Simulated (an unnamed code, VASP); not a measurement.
## TcSe2: VASP beside the unnamed code

File INCAR:

```
SYSTEM = TcSe2
  PREC = Accurate
  ENCUT = 520
  EDIFF = 1E-6
  ISMEAR = 0
  SIGMA = 0.05
  LREAL = .FALSE.
  LASPH = .TRUE.
  NELM = 100
  ALGO = Normal
  ISIF = 2
  LWAVE = .FALSE.
  LCHARG = .FALSE.
  ISPIN = 2
  MAGMOM = 0.5 0 0
  LORBIT = 11
  LMAXMIX = 4
  LDAU = .TRUE.
  LDAUTYPE = 2
  LDAUL = 2 -1
  LDAUU = 3 0
  LDAUJ = 0 0
  LDAUPRINT = 1
  GGA = PS
  NBANDS = 24
```

The input KPOINTS:

```
regular mesh
0
G
  6 6 6
  0 0 0
```

The input POSCAR:

```
TcSe2
1.0
    1.9284189500      1.1133732000      5.8303367600
   -1.9284189500      1.1133732000      5.8303367600
    0.0000000000     -2.2267463900      5.8303367600
Tc Se
1 2
Direct
    0.0000000000      0.0000000000      0.0000000000
    0.2520000000      0.2520000000      0.2520000000
    0.7480000000      0.7480000000      0.7480000000
```

The input input.yaml:

```yaml
crystal:
  lattice:
    - [1.92841895, 1.1133732, 5.83033676]
    - [-1.92841895, 1.1133732, 5.83033676]
    - [0.0, -2.22674639, 5.83033676]
  atoms:
    - { symbol: Tc, position: [0.0, 0.0, 0.0], spin: 0.5 }
    - { symbol: Se, position: [0.252, 0.252, 0.252] }
    - { symbol: Se, position: [0.748, 0.748, 0.748] }
hamiltonian:
  xc: pbesol
  pseudopotentials: { kind: paw }
  hubbard: { sites: [{ species: Tc, l: d, u_eff: 3.0 }] }
magnetization:
  spin_polarized: true
kpoints:
  mp_grid: { grid: [6, 6, 6] }
scf:
  occupations: { method: gaussian, width: 0.05 }
output:
  forces: true
  stress: true
  eigenvalues: true
  write_density: true
  write_potential: true
  elf: true
  volumetric_format: npy
```

The cell was built by a generator and needn't be a form met in nature.

Alike in both runs: task single point; functional PBEsol; k mesh 6 × 6 × 6; occupations gaussian, width 0.05 eV; collinear spin, ferromagnetic start; Hubbard terms Tc d U = 3 eV.

|  | VASP | unnamed code |
| --- | --- | --- |
| version | VASP 6.6.1 | unnamed code |
| potentials or method | VASP PAW PBE potentials, release 64 (Tc_pv, Se) | unnamed-code PAW earlier set |
| plane-wave cutoff (eV) | 520 | 500 |
| valence electrons in the cell | 25 | 47 |

|  | VASP | unnamed code | unnamed code less VASP |
| --- | --- | --- | --- |
| gap on the k mesh at the Fermi level (eV) | none | 0.06 | - |
| pressure (GPa) | -6.2 | -5.6 | +0.54 |
| largest component of the traceless stress (GPa) | 3.19 | 2.85 | -0.341 |
| rms of the force components (eV/Å) | 0.257 | 0.249 | -0.0073 |
| net moment per atom (μB) | 1.00 | 1.00 | +0.002 |
| size of the moment on the site where the two differ most (μB) | 2.94 | 2.62 | -0.326 |

Site moments also hang on the region over which each program counts them. The programs project onto different local orbitals, so the same U acts differently. Atom by atom the forces differ by 0.007 eV/Å (rms over components). A gap of «none» marks a metal or a gap that the smearing closes. The two sets of potentials don't hold the same shells in valence.

Caveats: the PAW data sets were made with another functional, which shifts forces and pressure a little (VASP); the magnetic or orbital state may not be the lowest (unnamed code); the PAW data sets come from PBE, with cores solved anew for the run's functional, which leaves a small shift of forces and pressure (unnamed code). The state reached can hang on the start; a lower one may exist.

Cost of the runs:

- unnamed code: 9.8 s of wall time on 2 threads of an Intel Xeon Platinum 8259CL (Skylake/Cascade Lake), started by `dft run input.yaml --threads 2 --pin off --max-ram 5632MiB --backend cpu --events-out ev --progress --plain --runs-dir out`.

Each run was timed once on a shared host, so it is rough. A time includes anything else that the run computed. The unnamed code was a development build.
